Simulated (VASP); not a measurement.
```yaml
crystal:
  lattice:
    - [0.00000, 3.00829, 3.00829]
    - [3.00829, 0.00000, 3.00829]
    - [3.00829, 3.00829, 0.00000]
  atoms:
    - { symbol: Eu, position: [0.00000, 0.00000, 0.00000] }
    - { symbol: S, position: [0.50000, 0.50000, 0.50000] }
```

Level of theory: PBE GGA, VASP's PBE PAW potentials (set 64) (plane waves; VASP). Run with 300 eV cut-off, 10×10×10 Γ-centred mesh, Gaussian smearing of 0.27 eV, potentials Eu S.

The run has a spin-polarised start. Other spin orders were not tried in this run.

Question: Give the spin-up energies of bands 6 to 18 at the high-symmetry points, in eV from the Fermi level.

Answer: 
| band | Γ | X | U | L | W |
|---|---|---|---|---|---|
| 6 | -2.87 | -4.13 | -4.23 | -5.41 | -4.16 |
| 7 | -2.87 | -3.24 | -4.03 | -3.91 | -3.89 |
| 8 | -2.87 | -3.24 | -3.59 | -3.91 | -3.89 |
| 9 | -0.56 | -0.90 | -0.59 | -0.57 | -0.55 |
| 10 | -0.41 | -0.51 | -0.51 | -0.54 | -0.55 |
| 11 | -0.41 | -0.48 | -0.50 | -0.54 | -0.48 |
| 12 | -0.41 | -0.47 | -0.47 | -0.45 | -0.48 |
| 13 | -0.12 | -0.47 | -0.46 | -0.45 | -0.44 |
| 14 | -0.12 | -0.43 | -0.43 | -0.42 | -0.43 |
| 15 | -0.12 | -0.26 | -0.37 | -0.41 | -0.40 |
| 16 | 0.52 | -0.26 | 0.65 | 2.73 | 1.74 |
| 17 | 0.95 | 2.89 | 3.40 | 2.98 | 1.74 |
| 18 | 0.95 | 2.93 | 3.75 | 3.40 | 3.32 |

Question: Give the spin-down energies of bands 6 to 18 at the high-symmetry points, in eV from the Fermi level.

Answer: 
```csv
band,Γ,X,U,L,W
6,-2.73,-3.88,-4.03,-5.17,-4.02
7,-2.73,-3.09,-3.79,-3.81,-3.66
8,-2.73,-3.09,-3.46,-3.81,-3.66
9,1.12,-0.22,1.02,2.69,2.08
10,1.71,3.62,3.57,3.78,2.08
11,1.71,3.75,3.99,3.94,3.94
12,1.71,4.10,4.03,3.94,4.13
13,2.56,4.19,4.21,4.27,4.21
14,2.56,4.25,4.34,4.27,4.21
15,3.85,4.25,4.36,4.38,4.36
16,4.43,4.37,4.47,4.45,4.55
17,4.44,4.52,4.84,4.45,4.57
18,4.45,4.52,4.87,4.47,4.57
```

It has no gap at this level: it comes out as a metal or semimetal.

The structure comes from a computed database's EuS entry; how it stands against other phases isn't given here. The cell was not relaxed at this level.
